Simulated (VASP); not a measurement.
A convergence study with VASP on Nb₃Sn (space group no. 223 when undisturbed): a few settings are varied, all else stays as given below, so the limit is that of these other settings. One atom is moved off its site, so that forces are finite.

```xyz
8
Lattice="5.3059 0.0000 0.0000 0.0000 5.3059 0.0000 0.0000 0.0000 5.3059" Properties=species:S:1:pos:R:3 pbc="T T T"
Nb     1.3765     0.0000     2.6529
Nb     2.6529     1.3265     0.0000
Nb     2.6529     3.9794     0.0000
Nb     3.9794     0.0000     2.6529
Nb     0.0000     2.6529     3.9794
Nb     0.0000     2.6529     1.3265
Sn     2.6529     2.6529     2.6529
Sn     0.0000     0.0000     0.0000
```

Calculation: PBE GGA, VASP's PBE PAW potentials (set 64) (plane waves; VASP). The last row used: 300 eV cut-off, 6×6×6 Γ-centred mesh, Fermi-Dirac smearing of 0.10 eV, potentials Nb_sv Sn_d.

Unless said otherwise, spin-orbit coupling is left out, though it shifts the bands of the heavy elements here.

| setting | E (eV/atom) | pressure (GPa) | largest force (eV/Å) | irreducible k-points |
|---|---|---|---|---|
| EDIFF = 1E-01 | -8.7935 | 0.30 | 0.429 | 64 |
| EDIFF = 1E-02 | -8.7922 | 0.73 | 0.358 | 64 |
| EDIFF = 1E-03 | -8.7922 | 0.16 | 0.384 | 64 |
| EDIFF = 1E-04 | -8.7923 | 0.18 | 0.379 | 64 |
| EDIFF = 1E-05 | -8.7923 | … | … | 64 |
| EDIFF = 1E-06 | -8.7923 | … | … | 64 |
| EDIFF = 1E-07 | -8.7923 | 0.34 | 0.380 | 64 |
| EDIFF = 1E-08 | -8.7923 | 0.34 | 0.380 | 64 |
| EDIFF = 1E-10 | -8.7923 | 0.34 | 0.380 | 64 |

### Question
What belongs in the gaps?

### Answer

- EDIFF = 1E-05, pressure (GPa): 0.31
- EDIFF = 1E-05, largest force (eV/Å): 0.378
- EDIFF = 1E-06, pressure (GPa): 0.33
- EDIFF = 1E-06, largest force (eV/Å): 0.381

Left out are rungs that failed or repeat a setting and relaxations that didn't move; long series are thinned to 24 rows.

The structure is a typed Nb3Sn crystal (space group no. 223). The cell was not relaxed at this level, it is distorted from the ideal structure.
